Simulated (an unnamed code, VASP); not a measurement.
# SnPt in two plane-wave programs, part 2 of 2

Aim: how closely do two programs agree when they are given the same cell, functional and k mesh? The cell is generated by rule, not measured, and may not be a known phase. The cell is taken from a series of runs on this material, whose earlier steps may have relaxed, scaled, displaced or heated it; both programs get it as it stands.

VASP 6.6.1 and the unnamed code.

So far: Starting point; VASP: zone-centre phonons, PBE.

## Step 2: VASP: zone-centre phonons, PBE (continued)

Level of this step: PBE; plane waves and PAW (Pt, Sn_d); invented cell (VASP).

Numbers of over 12 decimals in the logs are rounded to 6 here.

Parts of OUTCAR (step 2):

```text
ion  position               nearest neighbor table
   1  0.000  0.474  0.526-   3 2.89   4 2.89   3 2.89   4 2.89   3 2.99   3 2.99   4 2.99   4 2.99
                             2 3.06   2 3.45   2 3.45
   2  0.000  0.026  0.974-   3 2.89   4 2.89   3 2.89   4 2.89   3 2.99   3 2.99   4 2.99   4 2.99
                             1 3.06   1 3.45   1 3.45
   3  0.500  0.985  0.485-   1 2.89   2 2.89   1 2.89   2 2.89   2 2.99   1 2.99   2 2.99   1 2.99
                             4 3.23   4 3.43   4 3.43   4 3.63
   4  0.500  0.515  0.015-   1 2.89   2 2.89   1 2.89   2 2.89   2 2.99   1 2.99   2 2.99   1 2.99
                             3 3.23   3 3.43   3 3.43   3 3.63

  LATTYP: Found a base centered orthorhombic cell.
 ALAT       =     6.8500707544
 B/A-ratio  =     1.0018053579
 C/A-ratio  =     0.4814980700

 Subroutine GETGRP returns: Found  8 space group operations
 (whereof  4 operations were pure point group operations)

The static configuration has the point symmetry C_2v.
 The point group associated with its full space group is D_2h.

 Found    147 irreducible k-points:

   k-points           NKPTS =    147   k-points in BZ     NKDIM =    147   number of bands    NBANDS=     30

   dimension x,y,z NGX =    24 NGY =   36 NGZ =   36
   dimension x,y,z NGXF=    48 NGYF=   72 NGZF=   72

   ENCUT  =  500.0 eV  36.75 Ry    6.06 a.u.   6.01  8.84  8.84*2*pi/ulx,y,z

   NELECT =      48.0000    total number of electrons

 k-points in reciprocal lattice and weights: Automatic mesh
   0.00000000  0.00000000  0.00000000       0.001
   0.08333333  0.00000000  0.00000000       0.003
   0.16666667  0.00000000  0.00000000       0.003
   0.25000000  0.00000000  0.00000000       0.003
   0.33333333  0.00000000  0.00000000       0.003
   0.41666667  0.00000000  0.00000000       0.003
   0.50000000  0.00000000  0.00000000       0.001
   0.00000000  0.12500000  0.00000000       0.005
   0.08333333  0.12500000  0.00000000       0.010
[...]
0.41666667  0.50000000  0.50000000       0.003
   0.50000000  0.50000000  0.50000000       0.001

 average (electrostatic) potential at core
       1 -63.5016       2 -63.5016       3 -96.9056       4 -96.9056

  Total       -0.0305079     -0.0296458     -0.0318277      0.0000000      0.0000000      0.0000000
  in kB       -0.6305079     -0.6126902     -0.6577837      0.0000000      0.0000000      0.0000000
  external PRESSURE =      -0.6336606 kB  Pullay stress =       0.0000000 kB

  energy-cutoff  :      500.00
  volume of cell :       77.52
      direct lattice vectors                 reciprocal lattice vectors
    -3.298295847  0.000000000  0.000000000    -0.303186872  0.000000000  0.000000000
     0.000000000 -3.431218792 -3.425035377     0.000000000 -0.145720815 -0.145983894
     0.000000000 -3.431218792  3.425035377     0.000000000 -0.145720815  0.145983894

 POSITION                                       TOTAL-FORCE (eV/Angst)
 -----------------------------------------------------------------------------------
      0.00000     -3.43122      0.18126         0.000000      0.000000     -0.001382
      0.00000     -3.43122      3.24378         0.000000      0.000000      0.001382
     -1.64915     -5.04619     -1.71252         0.000000      0.002206      0.000000
     -1.64915     -1.81625     -1.71252         0.000000     -0.002206      0.000000
 -----------------------------------------------------------------------------------
    total drift:                               -0.000000     -0.000000     -0.000000

 Eigenvectors and eigenvalues of the dynamical matrix
 ----------------------------------------------------

   1 f  =    3.966196 THz    24.920347 2PiTHz  132.298071 cm-1    16.402863 meV
             X         Y         Z           dx          dy          dz
      0.000000 -3.431219  0.181255    -0.000000    0.000000   -0.275153
      0.000000 -3.431219  3.243780    -0.000000    0.000000    0.275153
     -1.649148 -5.046187 -1.712518    -0.000000    0.651376    0.000000
     -1.649148 -1.816250 -1.712518     0.000000   -0.651376    0.000000

   2 f  =    3.743729 THz    23.522542 2PiTHz  124.877355 cm-1    15.482812 meV
             X         Y         Z           dx          dy          dz
      0.000000 -3.431219  0.181255    -0.000000    0.286403    0.000000
      0.000000 -3.431219  3.243780    -0.000000   -0.286403   -0.000000
     -1.649148 -5.046187 -1.712518     0.000000   -0.000000   -0.646508
     -1.649148 -1.816250 -1.712518     0.000000    0.000000    0.646508

   3 f  =    2.251222 THz    14.144843 2PiTHz   75.092672 cm-1     9.310301 meV
             X         Y         Z           dx          dy          dz
      0.000000 -3.431219  0.181255    -0.000000   -0.433372    0.000000
      0.000000 -3.431219  3.243780    -0.000000   -0.433372    0.000000
     -1.649148 -5.046187 -1.712518     0.000000    0.558738   -0.000000
     -1.649148 -1.816250 -1.712518     0.000000    0.558738   -0.000000

   4 f  =    2.234842 THz    14.041929 2PiTHz   74.546321 cm-1     9.242562 meV
             X         Y         Z           dx          dy          dz
      0.000000 -3.431219  0.181255     0.000000   -0.000000   -0.434854
      0.000000 -3.431219  3.243780     0.000000   -0.000000   -0.434854
     -1.649148 -5.046187 -1.712518    -0.000000    0.000000    0.557586
     -1.649148 -1.816250 -1.712518    -0.000000    0.000000    0.557586

   5 f  =    2.027120 THz    12.736768 2PiTHz   67.617429 cm-1     8.383489 meV
             X         Y         Z           dx          dy          dz
      0.000000 -3.431219  0.181255    -0.438849    0.000000   -0.000000
      0.000000 -3.431219  3.243780    -0.438849    0.000000    0.000000
     -1.649148 -5.046187 -1.712518     0.554447   -0.000000    0.000000
     -1.649148 -1.816250 -1.712518     0.554447   -0.000000    0.000000

   6 f  =    1.664502 THz    10.458377 2PiTHz   55.521824 cm-1     6.883826 meV
             X         Y         Z           dx          dy          dz
      0.000000 -3.431219  0.181255     0.000000    0.000000   -0.651376
      0.000000 -3.431219  3.243780     0.000000    0.000000    0.651376
     -1.649148 -5.046187 -1.712518    -0.000000   -0.275153   -0.000000
     -1.649148 -1.816250 -1.712518     0.000000    0.275153    0.000000

   7 f  =    1.419515 THz     8.919077 2PiTHz   47.349928 cm-1     5.870640 meV
             X         Y         Z           dx          dy          dz
      0.000000 -3.431219  0.181255     0.000000   -0.000000    0.000000
      0.000000 -3.431219  3.243780    -0.000000    0.000000   -0.000000
     -1.649148 -5.046187 -1.712518    -0.707107    0.000000    0.000000
     -1.649148 -1.816250 -1.712518     0.707107    0.000000    0.000000

   8 f  =    0.292310 THz     1.836637 2PiTHz    9.750406 cm-1     1.208896 meV
             X         Y         Z           dx          dy          dz
      0.000000 -3.431219  0.181255     0.707107    0.000000   -0.000000
      0.000000 -3.431219  3.243780    -0.707107    0.000000    0.000000
     -1.649148 -5.046187 -1.712518    -0.000000    0.000000    0.000000
     -1.649148 -1.816250 -1.712518    -0.000000    0.000000    0.000000

   9 f/i=    0.000263 THz     0.001653 2PiTHz    0.008774 cm-1     0.001088 meV
             X         Y         Z           dx          dy          dz
      0.000000 -3.431219  0.181255    -0.000000   -0.000000   -0.557586
      0.000000 -3.431219  3.243780    -0.000000   -0.000000   -0.557586
     -1.649148 -5.046187 -1.712518    -0.000000   -0.000000   -0.434854
     -1.649148 -1.816250 -1.712518    -0.000000   -0.000000   -0.434854

  10 f/i=    0.006242 THz     0.039222 2PiTHz    0.208223 cm-1     0.025816 meV
             X         Y         Z           dx          dy          dz
      0.000000 -3.431219  0.181255    -0.000000   -0.558738    0.000000
      0.000000 -3.431219  3.243780    -0.000000   -0.558738    0.000000
     -1.649148 -5.046187 -1.712518    -0.000000   -0.433372    0.000000
     -1.649148 -1.816250 -1.712518    -0.000000   -0.433372    0.000000

  11 f/i=    0.014328 THz     0.090022 2PiTHz    0.477915 cm-1     0.059254 meV
             X         Y         Z           dx          dy          dz
      0.000000 -3.431219  0.181255    -0.554447    0.000000    0.000000
      0.000000 -3.431219  3.243780    -0.554447    0.000000    0.000000
     -1.649148 -5.046187 -1.712518    -0.438849    0.000000    0.000000
     -1.649148 -1.816250 -1.712518    -0.438849    0.000000    0.000000

  12 f/i=    1.429721 THz     8.983203 2PiTHz   47.690366 cm-1     5.912849 meV
             X         Y         Z           dx          dy          dz
      0.000000 -3.431219  0.181255     0.000000    0.646508   -0.000000
      0.000000 -3.431219  3.243780     0.000000   -0.646508   -0.000000
     -1.649148 -5.046187 -1.712518     0.000000   -0.000000    0.286403
     -1.649148 -1.816250 -1.712518     0.000000    0.000000   -0.286403

 ELASTIC MODULI CONTR FROM IONIC RELAXATION (kBar)
 Direction    XX          YY          ZZ          XY          YZ          ZX
 --------------------------------------------------------------------------------
 XX         -71.3397    -32.4554    -83.0842      0.0000      0.0000     -0.0000
 YY         -32.4554    -46.4469    -73.5143      0.0000      0.0000     -0.0000
 ZZ         -83.0842    -73.5143   -137.0261      0.0000      0.0000     -0.0000
 XY           0.0000      0.0000      0.0000   -322.0976     -0.0000      0.0000
 YZ           0.0000      0.0000      0.0000     -0.0000    -12.9882      0.0000
 ZX          -0.0000     -0.0000     -0.0000      0.0000      0.0000  -6563.3595
 --------------------------------------------------------------------------------
```

## Step 3: unnamed code: zone-centre phonons, PBE

The unnamed code runs on its default PAW (the set named soft_2) files.

The same cell, functional, mesh and smearing now go to the unnamed code, which takes its cutoff from its data sets.

input.yaml reads:

```yaml
crystal:
  lattice:
    - [-3.2982958473, 0.0, 0.0]
    - [0.0, -3.4312187919, -3.4250353772]
    - [0.0, -3.4312187919, 3.4250353772]
  atoms:
    - { symbol: Pt, position: [0.0, 0.4735396533, 0.5264603467] }
    - { symbol: Pt, position: [0.0, 1.0264603467, 0.9735396533] }
    - { symbol: Sn, position: [0.5, -0.0146654938, 0.4853345062] }
    - { symbol: Sn, position: [0.5, 0.5146654938, 0.0146654938] }
kpoints:
  mp_grid: { grid: [12, 8, 8] }
hamiltonian:
  xc: pbe
scf:
  occupations: { method: methfessel_paxton, width: 0.15 }
output:
  eigenvalues: true
phonons:
  method: dfpt
```

Run with:

```sh
> dft run input.yaml --threads 4 --pin off --max-ram 7168MiB --backend cpu --events-out ev --progress --plain --runs-dir out
```

The program printed:

```text
zone centre: on kpoints.mp_grid the ground state, and the responses unless they are solved on pairs of k-points, stand on 238 of the mesh's 768 k-points, reduced under 2 symmetry operations, with k and −k counted as one. Each operation leaves every solved displacement unchanged or reverses it
Engine: dft, x86_64-unknown-linux-gnu
Pseudopotentials: kind: paw
Pseudopotential: Pt, paw, valence charge 18, recommended cutoff 420 eV (normal), Pt.paw
Pseudopotential: Sn, paw, valence charge 14, recommended cutoff 420 eV (normal), Sn.paw
Functional definition: PBE
  parameter kappa = 0.804
  parameter beta = 0.066725
  exchange = pbe_x(kappa = kappa, mu = beta*pi^2/3)
  correlation = pbe_c(beta = beta)
Crystal: 4 atoms, lattice volume = 77.523 Å³
Basis set: ecut = 420 eV, 1511 PW (Γ), exchange–correlation on 48×72×72 points (8 copies of the dense FFT grid, shifted against one another)
Bands: 39, of which v1, the nominal top of the filled ones, is band 32 counted from 1 (31 counted from 0)
Symmetry: 8 space group operations
k-points: 238 of 768 (irreducible under 2 space group operations, time reversal used)
Non-local potential: Pt, projectors of the file, l = 0: 3, l = 1: 2, l = 2: 2, l = 3: 1
Non-local potential: Sn, projectors of the file, l = 0: 2, l = 1: 2, l = 2: 2, l = 3: 2
PAW form: soft (Blöchl's): semilocal exchange-correlation on the pseudo side does not see the compensation charge
PAW one-centre angular grid: Pt, 590 points (default); XC on 64 Gauss nodes
PAW one-centre angular grid: Sn, 590 points (default); XC on 64 Gauss nodes
Initial density: superposition of atomic densities (neutral atoms: chi_scale 0, normalization atom), corrected by the library's trained network
Initial wavefunctions: pseudopotential atomic-orbital guess
Functional: x = pbe(κ = 0.804, μ = 0.219515), c = pbe(β = 0.066725)
SCF iter   1: F=—  HF=-37095.322940 eV  |F-HF|=—  |Δ(HF+E_count)|=         —  Δρ=2.66e-3  dr2=3.72e-3  ethr=1.77e-3  ⟨swp⟩=6.7  Hψ=37103  notcnv=0  defer=2
preconditioner: auto → Kerker (q_TF=auto, 2.643 Å⁻¹)  [metal: Δε(μ)=0.009 eV  Ē_g=15.326 eV  σ=0.150 eV  W_gap=0.05  n_scr=26 (ndim 8)  ℏωp=29.2 eV  f_vac=0.000  D(μ)=1.61/eV (n_scr^D=10)]
SCF iter   2: F=—  HF=-37095.323396 eV  |F-HF|=—  |Δ(HF+E_count)|=   4.56e-4  S|Δr|=    0.00e0  Δρ=1.63e-3  dr2=1.41e-3  ethr=5.81e-6  ⟨swp⟩=2.6  Hψ=16614  notcnv=0  defer=2
SCF iter   3: F=—  HF=-37095.323545 eV  |F-HF|=—  |Δ(HF+E_count)|=   1.48e-4  S|Δr|=    0.00e0  Δρ=2.85e-4  dr2=8.12e-5  ethr=2.21e-6  ⟨swp⟩=2.1  Hψ=11897  notcnv=0  defer=2
SCF iter   4: F=—  HF=-37095.323526 eV  |F-HF|=—  |Δ(HF+E_count)|=   1.90e-5  S|Δr|=    0.00e0  Δρ=1.07e-4  dr2=9.80e-6  ethr=1.27e-7  ⟨swp⟩=2.5  Hψ=14093  notcnv=0  defer=2
SCF iter   5: F=—  HF=-37095.323520 eV  |F-HF|=—  |Δ(HF+E_count)|=   5.54e-6  S|Δr|=    0.00e0  Δρ=2.00e-5  dr2=3.02e-7  ethr=1.53e-8  ⟨swp⟩=2.1  Hψ=12933  notcnv=0  defer=2
SCF iter   6: F=—  HF=-37095.323525 eV  |F-HF|=—  |Δ(HF+E_count)|=   5.21e-6  S|Δr|=    0.00e0  Δρ=4.78e-6  dr2=1.84e-8  ethr=4.72e-10  ⟨swp⟩=2.0  Hψ=14521  notcnv=0  defer=2
SCF iter   7: F=—  HF=-37095.323525 eV  |F-HF|=—  |Δ(HF+E_count)|=  4.37e-11  S|Δr|=    0.00e0  Δρ=1.41e-6  dr2=2.55e-9  ethr=2.88e-11  ⟨swp⟩=2.0  Hψ=14541  notcnv=0  defer=2
SCF iter   8: F=—  HF=-37095.323525 eV  |F-HF|=—  |Δ(HF+E_count)|=  6.04e-10  S|Δr|=    0.00e0  Δρ=4.59e-7  dr2=2.14e-10  ethr=3.99e-12  ⟨swp⟩=2.0  Hψ=14487  notcnv=0  defer=2
SCF iter   9: F=—  HF=-37095.323525 eV  |F-HF|=—  |Δ(HF+E_count)|=  5.09e-11  S|Δr|=    0.00e0  Δρ=1.30e-7  dr2=1.66e-11  ethr=1.00e-12  ⟨swp⟩=2.0  Hψ=14576  notcnv=0  defer=2
SCF iter  10: F=-37095.323525 eV  HF=-37095.323525 eV  |F-HF|=0.00e0  |Δ(HF+E_count)|=  7.28e-12  S|Δr|=    0.00e0  Δρ=3.02e-8  dr2=6.96e-13  ethr=1.00e-12  ⟨swp⟩=9.2  Hψ=45175  notcnv=0
SCF 1 converged in 10 iterations: F = -37095.323525 eV  dr2 = 6.96e-13
  greatest PAW one-centre occupation: 1.000 electrons in one spin orbital (limit 2), on the Pt atom at site 1 (counted from 0), in its partial waves of l = 0
DFPT response loops at Γ: preconditioner auto → Kerker (q_TF=auto, 2.643 Å⁻¹) (partly filled bands, converged f_vac=0.000); β = 1.00, the filter's whole step (`scf.mixing.beta` (0.50) is not read by the response loops under this deck's `scf.mixing.preconditioner`; to damp them name `kerker` or `kerker_dos`, under which they read `scf.mixing.beta`, and type it under 1.00, their step now; both keys bind the ground state too); Broyden in place of MSR1
SCF converged after 10 iterations
Stability not checked: this state was not tested for a lower state beside it, because cold or Methfessel-Paxton smearing, or corrected tetrahedra, fill the levels in a way that the test cannot read (fill_not_monotonic; see scf.lower_state_search)
Free energy (F): -37095.323525 eV
Harris-Foulkes:  -37095.323525 eV  (|F-HF|=0.00e0)
Internal energy: -37095.324736 eV  (E = F + TS)
E sigma→0 (E₀):  -37095.323828 eV
Entropy (-TS):   0.001211 eV (0.303 meV/atom)
Fermi energy:    17.025392 eV
Step filling:    the computed levels leave a gap of 0.0003 eV = 0.0 smearing widths at the electron count; against every level under it full and every level over it empty, smearing changes F+E_penalty+E_count by +0.467 meV and its σ→0 estimate by +0.164 meV
--- Per-component energies (eV) ---
  E_band       = -474.296630
  E_kinetic    = 1653.412478
  E_local      = -4883.923202  (includes V_loc(G=0)·N_el)
  E_nonlocal   = 338.102145
  E_hartree    = 2255.575613
  E_xc         = -1289.001414
  E_vxc        = -798.393036  (∫ρ·V_xc dr)
  E_paw        = -27185.193155  (= ΣΔE_a)
  E_vpaw       = -1294.646639  (= ΣTr[D̂ρ^β])
  E_aug_tail   = 0.000393  (compensation charges beyond the density's cutoff)
  E_ewald      = -7984.297595
  E_smearing   = 0.001211  (= −TS)
  E_closure    = 0.000000  (closes the sum)
  Σ components = -37095.323525   (vs F -37095.323525, Δ=0.00e0)
--- Band table (eV; the first three rows and the last of 238) ---
  k-point 0: bands = [... 28 lower, 14.9098, 14.9300, 15.2269, 16.9257, 17.0108, 18.8222, 19.3786, 19.7227, ... 3 higher]
  k-point 1: bands = [... 28 lower, 14.7616, 14.8699, 15.3319, 16.9423, 17.6187, 18.4040, 19.0445, 19.9639, ... 3 higher]
  k-point 2: bands = [... 28 lower, 14.5513, 14.8114, 15.6110, 16.8664, 17.7639, 18.4243, 19.3280, 20.6095, ... 3 higher]
  k-point 237: bands = [... 28 lower, 14.2881, 14.5376, 15.6134, 15.6485, 16.9713, 17.1778, 17.4317, 17.4888, ... 3 higher]
--- Phonons (Γ-DFPT): 6 representative perturbations + reference, on 238 of 768 k-points (Σ response iterations 18) ---
  k mesh reduced under 2 symmetry operations, with k and −k counted as one. Each operation leaves every solved displacement unchanged or reverses it
  ASR residual: 5.922e-5 → 0.000e0 eV/Å²; symmetrization residual: 5.299e-5 eV/Å²
  ASR residual per site (eV/Å²): 5.92e-5 5.92e-5 5.54e-5 5.54e-5
  Γ frequencies (cm⁻¹): -48.10 0.00 0.00 0.00 9.88 48.59 55.53 67.84 74.20 74.56 124.52 131.84
  non-analytic LO–TO correction: not included (Born effective charges unavailable; polar crystals: no LO–TO splitting at Γ)
```

Wall time 2.3 min (4 threads of Intel Xeon Platinum 8259CL at 2.50GHz (Skylake/Cascade Lake), shared host).

## Step 4: Comparison

Known differences besides the potentials themselves: the data sets hold 64 valence electrons in the unnamed code (on its default PAW (the set named soft_2) files) and 48 in VASP; the cutoff is 420 eV in the unnamed code and 500 eV in VASP. Total energies have different zeros and are not compared.

The two programs side by side:

| quantity | unnamed code | VASP | difference |
| --- | --- | --- | --- |
| optical mode 1 (imaginary, printed as negative) (cm⁻¹) | -48.1 | -47.7 | -0.4 |
| optical mode 2 (cm⁻¹) | 9.9 | 9.8 | +0.1 |
| optical mode 3 (cm⁻¹) | 48.6 | 47.3 | +1.2 |
| optical mode 4 (cm⁻¹) | 55.5 | 55.5 | +0.01 % |
| optical mode 5 (cm⁻¹) | 67.8 | 67.6 | +0.33 % |
| optical mode 6 (cm⁻¹) | 74.2 | 74.5 | -0.46 % |
| optical mode 7 (cm⁻¹) | 74.6 | 75.1 | -0.71 % |
| optical mode 8 (cm⁻¹) | 124.5 | 124.9 | -0.29 % |
| optical mode 9 (cm⁻¹) | 131.8 | 132.3 | -0.35 % |

Modes are paired by rising frequency, not by their patterns, so a pair may set unlike modes beside each other; they are those without the splitting of longitudinal modes.

## Step 5: Outcome

| Property | Result |
| --- | --- |
| r.m.s. difference of the optical zone-centre modes, each program's sorted by frequency (zone-centre phonons, PBE) | 0.53 cm⁻¹ |
| difference in optical mode 7 (zone-centre phonons, PBE) | -0.7 % |

**Reading.** The r.m.s. difference of the optical zone-centre modes, each program's sorted by frequency is 0.53 cm⁻¹ (zone-centre phonons, PBE). The data sets hold unlike numbers of valence electrons (64 in the unnamed code and 48 in VASP), so part of the differences may come from the potentials. Among the rows given in per cent, the largest difference of the zone-centre phonons, PBE pair is in optical mode 7, -0.7 %. How closely two codes agree says nothing of how well the functional describes the real material.

[Lines on the potential files, build, host, timing and source positions are cut from VASP's logs without a mark.]

[Logs are printed without paths, hosts, clocks, repeated set-up lines and the standing remarks that a program may print on its own settings, such as how far it seeks lower states.]

[Hosts, paths, dates, database ids (printed as entryN), source tags and the programs' standing remarks are cut or masked in the printed files.]

[VASP runs that did not converge can be left out without a line of their own.]
